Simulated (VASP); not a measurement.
Method: PBE GGA, VASP's PBE PAW potentials (set 64) (plane waves; VASP 6.6.1).

VASP ran on this input.

KPOINTS:
```
Automatic mesh
0
Gamma
14 14 14
0 0 0
```

**POSCAR**
```
Al
1.0
  0.0000000000   2.0101560000   2.0535940000
  2.0464340000   0.0000000000   2.0535940000
  2.0464340000   2.0101560000   0.0000000000
Al
1
Direct
  0.0000000000   0.0000000000   0.0000000000
```

INCAR:
```
! general
SYSTEM=Al
PREC  =Accurate
ENCUT =400
LREAL =F
LASPH =T   ! aspherical one-centre terms

! electronic loop
EDIFF =1E-6   ! SCF stop (eV)
NELM  =100   ! most electronic steps
ALGO  =Normal

! smearing
ISMEAR=1   ! Methfessel-Paxton
SIGMA =0.1

! functional
GGA   =PE   ! PBE

! ions
ISIF  =2   ! forces and stress, cell fixed

! output
LWAVE =F
LCHARG=F
```

POTCAR, in this order: Al (PBE.64 set). Program: vasp_std.

Output

OUTCAR:
```
 ion  position               nearest neighbor table
   1  0.000  0.000  0.000-
  LATTYP: Found a face centered orthorhombic cell.
 ALAT       =     4.0203120000
 B/A-ratio  =     1.0180473555
 C/A-ratio  =     1.0216092681
 Subroutine PRICEL returns:
 Original cell was already a primitive cell.
 Subroutine GETGRP returns: Found  8 space group operations
The static configuration has the point symmetry D_2h.
The dynamic configuration has the point symmetry D_2h.
 Subroutine INISYM returns: Found  8 space group operations
 Subroutine IBZKPT returns following result:
 Found    428 irreducible k-points:

 Following reciprocal coordinates:
            Coordinates               Weight
  0.000000  0.000000  0.000000      1.000000
  0.071429 -0.000000  0.000000      8.000000
  0.142857 -0.000000  0.000000      8.000000
  0.214286 -0.000000  0.000000      8.000000
  0.285714 -0.000000  0.000000      8.000000
  0.357143 -0.000000  0.000000      8.000000
  0.428571 -0.000000  0.000000      8.000000
  0.500000 -0.000000  0.000000      4.000000
  0.071429  0.071429  0.000000      2.000000
  0.142857  0.071429  0.000000      8.000000
  0.214286  0.071429  0.000000      8.000000
  0.285714  0.071429  0.000000      8.000000
  0.357143  0.071429  0.000000      8.000000
  0.428571  0.071429  0.000000      8.000000
  0.500000  0.071429  0.000000      8.000000
 -0.428571  0.071429 -0.000000      8.000000
 -0.357143  0.071429 -0.000000      8.000000
 -0.285714  0.071429  0.000000      8.000000
 -0.214286  0.071429 -0.000000      8.000000
 -0.142857  0.071429 -0.000000      8.000000
 -0.071429  0.071429 -0.000000      4.000000
  0.142857  0.142857  0.000000      2.000000
  0.214286  0.142857 -0.000000      8.000000
  0.285714  0.142857 -0.000000      8.000000
  0.357143  0.142857  0.000000      8.000000
  0.428571  0.142857  0.000000      8.000000
  0.500000  0.142857  0.000000      8.000000
 -0.428571  0.142857 -0.000000      8.000000
 -0.357143  0.142857 -0.000000      8.000000
 -0.285714  0.142857  0.000000      8.000000
 -0.214286  0.142857 -0.000000      8.000000
 -0.142857  0.142857  0.000000      4.000000
  0.214286  0.214286  0.000000      2.000000
  0.285714  0.214286  0.000000      8.000000
  0.357143  0.214286  0.000000      8.000000
  0.428571  0.214286  0.000000      8.000000
  0.500000  0.214286  0.000000      8.000000
 -0.428571  0.214286 -0.000000      8.000000
 -0.357143  0.214286  0.000000      8.000000
 -0.285714  0.214286  0.000000      8.000000
   k-points           NKPTS =    428   k-points in BZ     NKDIM =    428   number of bands    NBANDS=      5
   number of dos      NEDOS =    301   number of ions     NIONS =      1
   total plane-waves  NPLWV =   8000
   dimension x,y,z NGX =    20 NGY =   20 NGZ =   20
   dimension x,y,z NGXF=    40 NGYF=   40 NGZF=   40
   ions per type =               1
   PREC   = accura    normal or accurate (medium, high low for compatibility)
   ISTART =      0    job   : 0-new  1-cont  2-samecut
   ICHARG =      2    charge: 1-file 2-atom 10-const
   ISPIN  =      1    spin polarized calculation?
   LNONCOLLINEAR =      F non collinear calculations
   LSORBIT =      F    spin-orbit coupling
   INIWAV =      1    electr: 0-lowe 1-rand  2-diag
   ENCUT  =  400.0 eV  29.40 Ry    5.42 a.u.   4.69  4.73  4.68*2*pi/ulx,y,z
   NELM   =    100;   NELMIN=  2; NELMDL= -5     # of ELM steps
   EDIFF  = 0.1E-05   stopping-criterion for ELM
   LREAL  =      F    real-space projection
   NLSPLINE    = F    spline interpolate recip. space projectors
...
```

OSZICAR:
```
       N       E                     dE             d eps       ncg     rms          rms(c)
DAV:   1    -0.227019690418E+01   -0.22702E+01   -0.75024E+02  5020   0.253E+02
DAV:   2    -0.374527463969E+01   -0.14751E+01   -0.13290E+01  5650   0.250E+01
DAV:   3    -0.375662942690E+01   -0.11355E-01   -0.11333E-01  5570   0.250E+00
DAV:   4    -0.375666546254E+01   -0.36036E-04   -0.36035E-04  5830   0.136E-01
DAV:   5    -0.375666562477E+01   -0.16223E-06   -0.16271E-06  5650   0.767E-03    0.127E+00
DAV:   6    -0.374368433475E+01    0.12981E-01   -0.18049E-03  5095   0.317E-01    0.738E-01
DAV:   7    -0.373421833402E+01    0.94660E-02   -0.53860E-03  4935   0.510E-01    0.142E-01
DAV:   8    -0.373421393693E+01    0.43971E-05   -0.26306E-05  5260   0.544E-02    0.701E-03
DAV:   9    -0.373421241221E+01    0.15247E-05   -0.11308E-06  5185   0.712E-03    0.125E-03
DAV:  10    -0.373421197665E+01    0.43556E-06   -0.60063E-09  2910   0.818E-04
   1 F= -.37342120E+01 E0= -.37341987E+01  d E =-.399483E-04
```

File OUTCAR:
```
------------------------ aborting loop because EDIFF is reached ----------------------------------------
  FORCE on cell =-STRESS in cart. coord.  units (eV):
  Direction    XX          YY          ZZ          XY          YZ          ZX
  --------------------------------------------------------------------------------------
  Total       -0.2475464     -0.1307447     -0.2495950     -0.0000000      0.0000000      0.0000000
  in kB      -23.4744313    -12.3983121    -23.6686996     -0.0000000      0.0000000      0.0000000
  external PRESSURE =     -19.8471477 kB  Pullay stress =       0.0000000 kB
  volume of cell :       16.90
      direct lattice vectors                 reciprocal lattice vectors
     0.000000000  2.010156000  2.053594000    -0.244327450  0.248736914  0.243475585
     2.046434000  0.000000000  2.053594000     0.244327450 -0.248736914  0.243475585
     2.046434000  2.010156000  0.000000000     0.244327450  0.248736914 -0.243475585
 POSITION                                       TOTAL-FORCE (eV/Angst)
 -----------------------------------------------------------------------------------
      0.00000      0.00000      0.00000         0.000000      0.000000      0.000000
 -----------------------------------------------------------------------------------
    total drift:                                0.000000      0.000000     -0.000000
  FREE ENERGIE OF THE ION-ELECTRON SYSTEM (eV)
  ---------------------------------------------------
  free  energy   TOTEN  =        -3.7342119767 eV

  energy  without entropy=       -3.7341720283  energy(sigma->0) =       -3.73419866
```
(Selected blocks of OUTCAR.)

The compound is Al in the fcc structure. The cell was not relaxed at this level, and the lattice is strained from cubic to face-centred orthorhombic.
